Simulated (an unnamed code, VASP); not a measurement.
# SiGe in two plane-wave programs, part 3 of 4

Aim: how closely do two programs agree when they are given the same cell, functional and k mesh? The cell is generated by rule, not measured, and may not be a known phase. The cell is taken from a series of runs on this material, whose earlier steps may have relaxed, scaled, displaced or heated it; both programs get it as it stands.

VASP 6.6.1 and the unnamed code.

So far: Set-up; VASP: relaxation of cell and atoms, LDA, pair 1; the unnamed code: relaxation of cell and atoms, LDA, pair 1; Differences.

## Step 5: VASP: relaxation of cell and atoms, LDA, pair 2

Level of this step: LDA; plane waves and PAW (Si, Ge_d); invented cell (VASP).

The relaxed volume is the usual yardstick between codes: in a stiff, nearly cubic crystal its relative difference is about their pressure difference at one cell divided by the bulk modulus. This pair takes another cell of the material, with 6 atoms against 4 for the pair before.

Contents of INCAR:

```
SYSTEM = SiGe
PREC = Accurate
ENCUT = 500
EDIFF = 1E-07
NELM = 120
ISMEAR = 0
SIGMA = 0.01
LREAL = .FALSE.
ALGO = Normal
GGA = PW92
NBANDS = 33
LORBIT = 11
LWAVE = .FALSE.
LCHARG = .FALSE.
ISIF = 3
ISYM = 2
IBRION = 2
NSW = 80
EDIFFG = -0.005
LASPH = .TRUE.
GGA_COMPAT = .FALSE.
NELMIN = 4
EFERMI = MIDGAP
KPAR = 2
```

Contents of POSCAR:

```
SiGe
1.0
    3.8900410000     -0.0001090000     -0.0000150000
   -0.0001090000      3.8900410000     -0.0000150000
    1.9449290000      1.9449290000      8.2621130000
Si Ge
3 3
Direct
    0.9969933608      0.9969764232      0.0060300445
    0.4166750700      0.9166581324      0.1666666263
    0.3363567791      0.3363398415      0.3273032081
    0.7532071656      0.2531902280      0.4936024351
    0.6666750700      0.6666581324      0.6666666263
    0.0801429743      0.5801260368      0.8397308175
```

Contents of KPOINTS:

```
Points of the shifted mesh
256
Reciprocal
 0.0625000000  0.0625000000  0.1250000000 1
 0.0625000000  0.0625000000  0.3750000000 1
 0.0625000000  0.0625000000  0.6250000000 1
 0.0625000000  0.0625000000  0.8750000000 1
 0.0625000000  0.1875000000  0.1250000000 1
 0.0625000000  0.1875000000  0.3750000000 1
 0.0625000000  0.1875000000  0.6250000000 1
 0.0625000000  0.1875000000  0.8750000000 1
 0.0625000000  0.3125000000  0.1250000000 1
 0.0625000000  0.3125000000  0.3750000000 1
 0.0625000000  0.3125000000  0.6250000000 1
 0.0625000000  0.3125000000  0.8750000000 1
 0.0625000000  0.4375000000  0.1250000000 1
 0.0625000000  0.4375000000  0.3750000000 1
 0.0625000000  0.4375000000  0.6250000000 1
 0.0625000000  0.4375000000  0.8750000000 1
 0.0625000000  0.5625000000  0.1250000000 1
 0.0625000000  0.5625000000  0.3750000000 1
 0.0625000000  0.5625000000  0.6250000000 1
 0.0625000000  0.5625000000  0.8750000000 1
 0.0625000000  0.6875000000  0.1250000000 1
 0.0625000000  0.6875000000  0.3750000000 1
 0.0625000000  0.6875000000  0.6250000000 1
 0.0625000000  0.6875000000  0.8750000000 1
 0.0625000000  0.8125000000  0.1250000000 1
 0.0625000000  0.8125000000  0.3750000000 1
 0.0625000000  0.8125000000  0.6250000000 1
 0.0625000000  0.8125000000  0.8750000000 1
 0.0625000000  0.9375000000  0.1250000000 1
 0.0625000000  0.9375000000  0.3750000000 1
 0.0625000000  0.9375000000  0.6250000000 1
 0.0625000000  0.9375000000  0.8750000000 1
 0.1875000000  0.0625000000  0.1250000000 1
 0.1875000000  0.0625000000  0.3750000000 1
 0.1875000000  0.0625000000  0.6250000000 1
 0.1875000000  0.0625000000  0.8750000000 1
 0.1875000000  0.1875000000  0.1250000000 1
 0.1875000000  0.1875000000  0.3750000000 1
 0.1875000000  0.1875000000  0.6250000000 1
 0.1875000000  0.1875000000  0.8750000000 1
 0.1875000000  0.3125000000  0.1250000000 1
 0.1875000000  0.3125000000  0.3750000000 1
 0.1875000000  0.3125000000  0.6250000000 1
 0.1875000000  0.3125000000  0.8750000000 1
 0.1875000000  0.4375000000  0.1250000000 1
 0.1875000000  0.4375000000  0.3750000000 1
 0.1875000000  0.4375000000  0.6250000000 1
 0.1875000000  0.4375000000  0.8750000000 1
 0.1875000000  0.5625000000  0.1250000000 1
 0.1875000000  0.5625000000  0.3750000000 1
 0.1875000000  0.5625000000  0.6250000000 1
 0.1875000000  0.5625000000  0.8750000000 1
 0.1875000000  0.6875000000  0.1250000000 1
 0.1875000000  0.6875000000  0.3750000000 1
 0.1875000000  0.6875000000  0.6250000000 1
 0.1875000000  0.6875000000  0.8750000000 1
 0.1875000000  0.8125000000  0.1250000000 1
 0.1875000000  0.8125000000  0.3750000000 1
 0.1875000000  0.8125000000  0.6250000000 1
 0.1875000000  0.8125000000  0.8750000000 1
 0.1875000000  0.9375000000  0.1250000000 1
 0.1875000000  0.9375000000  0.3750000000 1
 0.1875000000  0.9375000000  0.6250000000 1
 0.1875000000  0.9375000000  0.8750000000 1
 0.3125000000  0.0625000000  0.1250000000 1
 0.3125000000  0.0625000000  0.3750000000 1
 0.3125000000  0.0625000000  0.6250000000 1
 0.3125000000  0.0625000000  0.8750000000 1
 0.3125000000  0.1875000000  0.1250000000 1
 0.3125000000  0.1875000000  0.3750000000 1
 0.3125000000  0.1875000000  0.6250000000 1
 0.3125000000  0.1875000000  0.8750000000 1
 0.3125000000  0.3125000000  0.1250000000 1
 0.3125000000  0.3125000000  0.3750000000 1
 0.3125000000  0.3125000000  0.6250000000 1
 0.3125000000  0.3125000000  0.8750000000 1
 0.3125000000  0.4375000000  0.1250000000 1
 0.3125000000  0.4375000000  0.3750000000 1
 0.3125000000  0.4375000000  0.6250000000 1
 0.3125000000  0.4375000000  0.8750000000 1
 0.3125000000  0.5625000000  0.1250000000 1
 0.3125000000  0.5625000000  0.3750000000 1
 0.3125000000  0.5625000000  0.6250000000 1
 0.3125000000  0.5625000000  0.8750000000 1
 0.3125000000  0.6875000000  0.1250000000 1
 0.3125000000  0.6875000000  0.3750000000 1
 0.3125000000  0.6875000000  0.6250000000 1
 0.3125000000  0.6875000000  0.8750000000 1
 0.3125000000  0.8125000000  0.1250000000 1
 0.3125000000  0.8125000000  0.3750000000 1
 0.3125000000  0.8125000000  0.6250000000 1
 0.3125000000  0.8125000000  0.8750000000 1
 0.3125000000  0.9375000000  0.1250000000 1
 0.3125000000  0.9375000000  0.3750000000 1
 0.3125000000  0.9375000000  0.6250000000 1
 0.3125000000  0.9375000000  0.8750000000 1
 0.4375000000  0.0625000000  0.1250000000 1
 0.4375000000  0.0625000000  0.3750000000 1
 0.4375000000  0.0625000000  0.6250000000 1
 0.4375000000  0.0625000000  0.8750000000 1
 0.4375000000  0.1875000000  0.1250000000 1
 0.4375000000  0.1875000000  0.3750000000 1
 0.4375000000  0.1875000000  0.6250000000 1
 0.4375000000  0.1875000000  0.8750000000 1
 0.4375000000  0.3125000000  0.1250000000 1
 0.4375000000  0.3125000000  0.3750000000 1
 0.4375000000  0.3125000000  0.6250000000 1
 0.4375000000  0.3125000000  0.8750000000 1
 0.4375000000  0.4375000000  0.1250000000 1
 0.4375000000  0.4375000000  0.3750000000 1
 0.4375000000  0.4375000000  0.6250000000 1
 0.4375000000  0.4375000000  0.8750000000 1
 0.4375000000  0.5625000000  0.1250000000 1
 0.4375000000  0.5625000000  0.3750000000 1
 0.4375000000  0.5625000000  0.6250000000 1
 0.4375000000  0.5625000000  0.8750000000 1
 0.4375000000  0.6875000000  0.1250000000 1
 0.4375000000  0.6875000000  0.3750000000 1
 0.4375000000  0.6875000000  0.6250000000 1
 0.4375000000  0.6875000000  0.8750000000 1
 0.4375000000  0.8125000000  0.1250000000 1
 0.4375000000  0.8125000000  0.3750000000 1
 0.4375000000  0.8125000000  0.6250000000 1
 0.4375000000  0.8125000000  0.8750000000 1
 0.4375000000  0.9375000000  0.1250000000 1
 0.4375000000  0.9375000000  0.3750000000 1
 0.4375000000  0.9375000000  0.6250000000 1
 0.4375000000  0.9375000000  0.8750000000 1
 0.5625000000  0.0625000000  0.1250000000 1
 0.5625000000  0.0625000000  0.3750000000 1
 0.5625000000  0.0625000000  0.6250000000 1
 0.5625000000  0.0625000000  0.8750000000 1
 0.5625000000  0.1875000000  0.1250000000 1
 0.5625000000  0.1875000000  0.3750000000 1
 0.5625000000  0.1875000000  0.6250000000 1
 0.5625000000  0.1875000000  0.8750000000 1
 0.5625000000  0.3125000000  0.1250000000 1
 0.5625000000  0.3125000000  0.3750000000 1
 0.5625000000  0.3125000000  0.6250000000 1
 0.5625000000  0.3125000000  0.8750000000 1
 0.5625000000  0.4375000000  0.1250000000 1
 0.5625000000  0.4375000000  0.3750000000 1
 0.5625000000  0.4375000000  0.6250000000 1
 0.5625000000  0.4375000000  0.8750000000 1
 0.5625000000  0.5625000000  0.1250000000 1
 0.5625000000  0.5625000000  0.3750000000 1
 0.5625000000  0.5625000000  0.6250000000 1
 0.5625000000  0.5625000000  0.8750000000 1
 0.5625000000  0.6875000000  0.1250000000 1
 0.5625000000  0.6875000000  0.3750000000 1
 0.5625000000  0.6875000000  0.6250000000 1
 0.5625000000  0.6875000000  0.8750000000 1
 0.5625000000  0.8125000000  0.1250000000 1
 0.5625000000  0.8125000000  0.3750000000 1
 0.5625000000  0.8125000000  0.6250000000 1
 0.5625000000  0.8125000000  0.8750000000 1
 0.5625000000  0.9375000000  0.1250000000 1
 0.5625000000  0.9375000000  0.3750000000 1
 0.5625000000  0.9375000000  0.6250000000 1
 0.5625000000  0.9375000000  0.8750000000 1
 0.6875000000  0.0625000000  0.1250000000 1
 0.6875000000  0.0625000000  0.3750000000 1
 0.6875000000  0.0625000000  0.6250000000 1
 0.6875000000  0.0625000000  0.8750000000 1
 0.6875000000  0.1875000000  0.1250000000 1
 0.6875000000  0.1875000000  0.3750000000 1
 0.6875000000  0.1875000000  0.6250000000 1
 0.6875000000  0.1875000000  0.8750000000 1
 0.6875000000  0.3125000000  0.1250000000 1
 0.6875000000  0.3125000000  0.3750000000 1
 0.6875000000  0.3125000000  0.6250000000 1
 0.6875000000  0.3125000000  0.8750000000 1
 0.6875000000  0.4375000000  0.1250000000 1
 0.6875000000  0.4375000000  0.3750000000 1
 0.6875000000  0.4375000000  0.6250000000 1
 0.6875000000  0.4375000000  0.8750000000 1
 0.6875000000  0.5625000000  0.1250000000 1
 0.6875000000  0.5625000000  0.3750000000 1
 0.6875000000  0.5625000000  0.6250000000 1
 0.6875000000  0.5625000000  0.8750000000 1
 0.6875000000  0.6875000000  0.1250000000 1
 0.6875000000  0.6875000000  0.3750000000 1
 0.6875000000  0.6875000000  0.6250000000 1
 0.6875000000  0.6875000000  0.8750000000 1
 0.6875000000  0.8125000000  0.1250000000 1
 0.6875000000  0.8125000000  0.3750000000 1
 0.6875000000  0.8125000000  0.6250000000 1
 0.6875000000  0.8125000000  0.8750000000 1
 0.6875000000  0.9375000000  0.1250000000 1
 0.6875000000  0.9375000000  0.3750000000 1
 0.6875000000  0.9375000000  0.6250000000 1
 0.6875000000  0.9375000000  0.8750000000 1
 0.8125000000  0.0625000000  0.1250000000 1
 0.8125000000  0.0625000000  0.3750000000 1
 0.8125000000  0.0625000000  0.6250000000 1
 0.8125000000  0.0625000000  0.8750000000 1
 0.8125000000  0.1875000000  0.1250000000 1
 0.8125000000  0.1875000000  0.3750000000 1
 0.8125000000  0.1875000000  0.6250000000 1
 0.8125000000  0.1875000000  0.8750000000 1
 0.8125000000  0.3125000000  0.1250000000 1
 0.8125000000  0.3125000000  0.3750000000 1
 0.8125000000  0.3125000000  0.6250000000 1
 0.8125000000  0.3125000000  0.8750000000 1
 0.8125000000  0.4375000000  0.1250000000 1
 0.8125000000  0.4375000000  0.3750000000 1
 0.8125000000  0.4375000000  0.6250000000 1
 0.8125000000  0.4375000000  0.8750000000 1
 0.8125000000  0.5625000000  0.1250000000 1
 0.8125000000  0.5625000000  0.3750000000 1
 0.8125000000  0.5625000000  0.6250000000 1
 0.8125000000  0.5625000000  0.8750000000 1
 0.8125000000  0.6875000000  0.1250000000 1
 0.8125000000  0.6875000000  0.3750000000 1
 0.8125000000  0.6875000000  0.6250000000 1
 0.8125000000  0.6875000000  0.8750000000 1
 0.8125000000  0.8125000000  0.1250000000 1
 0.8125000000  0.8125000000  0.3750000000 1
 0.8125000000  0.8125000000  0.6250000000 1
 0.8125000000  0.8125000000  0.8750000000 1
 0.8125000000  0.9375000000  0.1250000000 1
 0.8125000000  0.9375000000  0.3750000000 1
 0.8125000000  0.9375000000  0.6250000000 1
 0.8125000000  0.9375000000  0.8750000000 1
 0.9375000000  0.0625000000  0.1250000000 1
 0.9375000000  0.0625000000  0.3750000000 1
 0.9375000000  0.0625000000  0.6250000000 1
 0.9375000000  0.0625000000  0.8750000000 1
 0.9375000000  0.1875000000  0.1250000000 1
 0.9375000000  0.1875000000  0.3750000000 1
 0.9375000000  0.1875000000  0.6250000000 1
 0.9375000000  0.1875000000  0.8750000000 1
 0.9375000000  0.3125000000  0.1250000000 1
 0.9375000000  0.3125000000  0.3750000000 1
 0.9375000000  0.3125000000  0.6250000000 1
 0.9375000000  0.3125000000  0.8750000000 1
 0.9375000000  0.4375000000  0.1250000000 1
 0.9375000000  0.4375000000  0.3750000000 1
 0.9375000000  0.4375000000  0.6250000000 1
 0.9375000000  0.4375000000  0.8750000000 1
 0.9375000000  0.5625000000  0.1250000000 1
 0.9375000000  0.5625000000  0.3750000000 1
 0.9375000000  0.5625000000  0.6250000000 1
 0.9375000000  0.5625000000  0.8750000000 1
 0.9375000000  0.6875000000  0.1250000000 1
 0.9375000000  0.6875000000  0.3750000000 1
 0.9375000000  0.6875000000  0.6250000000 1
 0.9375000000  0.6875000000  0.8750000000 1
 0.9375000000  0.8125000000  0.1250000000 1
 0.9375000000  0.8125000000  0.3750000000 1
 0.9375000000  0.8125000000  0.6250000000 1
 0.9375000000  0.8125000000  0.8750000000 1
 0.9375000000  0.9375000000  0.1250000000 1
 0.9375000000  0.9375000000  0.3750000000 1
 0.9375000000  0.9375000000  0.6250000000 1
 0.9375000000  0.9375000000  0.8750000000 1
```

PAW data sets: Si and Ge_d (LDA family, release 64).

Started as:

```bash
> mpirun -np 2 vasp_std
```

Numbers of over 12 decimals in the logs are rounded to 6 here.

What it wrote:

```text
[banner, memory and clock lines left out]
running    2 mpi-ranks, on    1 nodes
[...]
[... a notice as in an earlier step ...]

|                                                                             |
|           W    W    AA    RRRRR   N    N  II  N    N   GGGG   !!!           |
|           W    W   A  A   R    R  NN   N  II  NN   N  G    G  !!!           |
|           W    W  A    A  R    R  N N  N  II  N N  N  G       !!!           |
|           W WW W  AAAAAA  RRRRR   N  N N  II  N  N N  G  GGG   !            |
|           WW  WW  A    A  R   R   N   NN  II  N   NN  G    G                |
|           W    W  A    A  R    R  N    N  II  N    N   GGGG   !!!           |
|                                                                             |
|     Inconsistent Bravais lattice types found for crystalline and            |
|     reciprocal lattice:                                                     |
|                                                                             |
[...]
DAV:  13    -0.334036427500E+02    0.16697E-07   -0.21705E-06 21465   0.424E-02    0.260E-03
DAV:  14    -0.334036427676E+02   -0.17631E-07   -0.12036E-06 20465   0.194E-02    0.425E-04
DAV:  15    -0.334036427837E+02   -0.16030E-07   -0.20617E-07 14947   0.713E-03
   1 F= -.33403643E+02 E0= -.33403643E+02  d E =-.334036E+02
[...]
N       E                     dE             d eps       ncg     rms          rms(c)
DAV:   1    -0.334036875584E+02   -0.44791E-04   -0.25741E-03 27239   0.452E-01    0.354E-02
DAV:   2    -0.334036639199E+02    0.23638E-04   -0.71430E-05 22855   0.107E-01    0.181E-02
DAV:   3    -0.334036551057E+02    0.88142E-05   -0.17308E-05 24568   0.604E-02    0.467E-03
DAV:   4    -0.334036547853E+02    0.32040E-06   -0.20297E-06 20034   0.337E-02    0.277E-03
DAV:   5    -0.334036546349E+02    0.15037E-06   -0.42493E-07 14667   0.184E-02    0.799E-04
DAV:   6    -0.334036546442E+02   -0.92914E-08   -0.18921E-07 12283   0.113E-02
   2 F= -.33403655E+02 E0= -.33403655E+02  d E =-.118605E-04
 trial-energy change:   -0.000012  1 .order   -0.000012   -0.000015   -0.000009
 step:   2.5024(harm=  2.5024)  dis= 0.00118  next Energy=   -33.403662 (dE=-0.189E-04)
 reached required accuracy - stopping structural energy minimisation
```

From OUTCAR (step 5):

```text
  Total        0.0114571      0.0114571      0.0114199      0.0002255      0.0004272      0.0004272
  in kB        0.1467796      0.1467796      0.1463031      0.0028891      0.0054728      0.0054728
  external PRESSURE =       0.1466208 kB  Pullay stress =       0.0000000 kB

 POSITION                                       TOTAL-FORCE (eV/Angst)
 -----------------------------------------------------------------------------------
      3.89032      3.89024      0.05003        -0.000137     -0.000166      0.004340
      1.94511      3.89030      1.37712         0.000049     -0.000049     -0.000000
      1.94516      1.94509      2.70421         0.000166      0.000137     -0.004340
      3.89035      1.94506      4.07810         0.000302      0.000107     -0.003952
      3.89028      3.89021      5.50858        -0.000273      0.000273     -0.000000
      1.94505      3.89023      6.93908        -0.000107     -0.000302      0.003952
 -----------------------------------------------------------------------------------
    total drift:                               -0.000234     -0.000249      0.000010

  FREE ENERGIE OF THE ION-ELECTRON SYSTEM (eV)
  ---------------------------------------------------
  free  energy   TOTEN  =       -33.4036546442 eV

  energy  without entropy=      -33.4036546442  energy(sigma->0) =      -33.40365464

[... 1 part as in an earlier step ...]

[... 3 further parts left out ...]
[key lines of the parts left out:]
E-fermi :   5.6470
```

The run keeps the 2 symmetry operations of its start, so it cannot find a distortion of lower symmetry.

## Step 6: unnamed code: relaxation of cell and atoms, LDA, pair 2

The same cell, functional (in two slightly different forms) and mesh now go to the unnamed code, which takes its cutoff from its data sets.

The cell is taken from a series of runs on this material, whose earlier steps may have relaxed, scaled, displaced or heated it; both programs get it as it stands.

Contents of input.yaml:

```yaml
crystal:
  lattice:
    - [3.8900408136, -0.0001087843, -1.48834e-05]
    - [-0.0001087843, 3.8900408136, -1.48834e-05]
    - [1.9449294785, 1.9449294785, 8.2621129176]
  atoms:
    - { symbol: Si, position: [-0.0030187399, -0.003023396, 0.0060300713] }
    - { symbol: Si, position: [0.4166611294, 0.916672204, 0.1666666667] }
    - { symbol: Si, position: [0.3363567293, 0.3363520733, 0.327303262] }
    - { symbol: Ge, position: [0.7532049829, 0.2532031312, 0.4936024654] }
    - { symbol: Ge, position: [0.6666656963, 0.6666676371, 0.6666666667] }
    - { symbol: Ge, position: [0.0801302021, 0.5801283504, 0.839730868] }
kpoints:
  mp_grid: { grid: [8, 8, 4], shift: [0.5, 0.5, 0.5] }
hamiltonian:
  xc: lda
  pseudopotentials: { kind: paw, paw: { folder: soft_1 }, xc_functional: pbe }
scf:
  occupations: { method: fixed }
output:
  forces: true
  stress: true
  eigenvalues: true
relax:
  adjacent_minimum: "off"
  f_tol: 0.001
  max_steps: 60
  cell: { stress_tol: 0.01 }
```

Started as:

```bash
> dft run input.yaml --threads 4 --pin off --max-ram 16384MiB --backend cpu --events-out ev --progress --plain --runs-dir out
```

What it wrote:

```text
[...]
- [-0.0001087843, 3.8900408136, -1.48834e-5]
    - [1.9449294785, 1.9449294785, 8.2621129176]
  atoms:
    - { symbol: Si, position: [-0.00301874, -0.0030234, 0.00603007] }
    - { symbol: Si, position: [0.416661, 0.916672, 0.166667] }
    - { symbol: Si, position: [0.336357, 0.336352, 0.327303] }
    - { symbol: Ge, position: [0.753205, 0.253203, 0.493602] }
    - { symbol: Ge, position: [0.666666, 0.666668, 0.666667] }
    - { symbol: Ge, position: [0.080130, 0.580128, 0.839731] }
[key lines of the parts left out:]
SCF converged after 7 iterations
Free energy (F): -14473.084609 eV
Fermi energy:    7.390464 eV
P = ⅓ Tr σ = -0.0011 GPa (-0.011 kbar)
```

Wall time 24 s (4 threads of Arm Neoverse V1, shared host); peak memory 0.53 GiB.

## Step 7: Differences

Both answers:

| quantity | unnamed code | VASP | difference |
| --- | --- | --- | --- |
| volume (Å³) | 125.03 | 125.06 | -0.03 % |
| edge a after relaxation, in the typed setting (Å) | 3.890 | 3.890 | -0.01 % |
| edge c after relaxation, in the typed setting (Å) | 8.708 | 8.709 | -0.01 % |

[end of part 3 of 4]

[Lines on the potential files, build, host, timing and source positions are cut from VASP's logs without a mark.]

[Logs are printed without paths, hosts, clocks, repeated set-up lines and the standing remarks that a program may print on its own settings, such as how far it seeks lower states.]

[Hosts, paths, dates, database ids (printed as entryN), source tags and the programs' standing remarks are cut or masked in the printed files.]

[VASP runs that did not converge can be left out without a line of their own.]
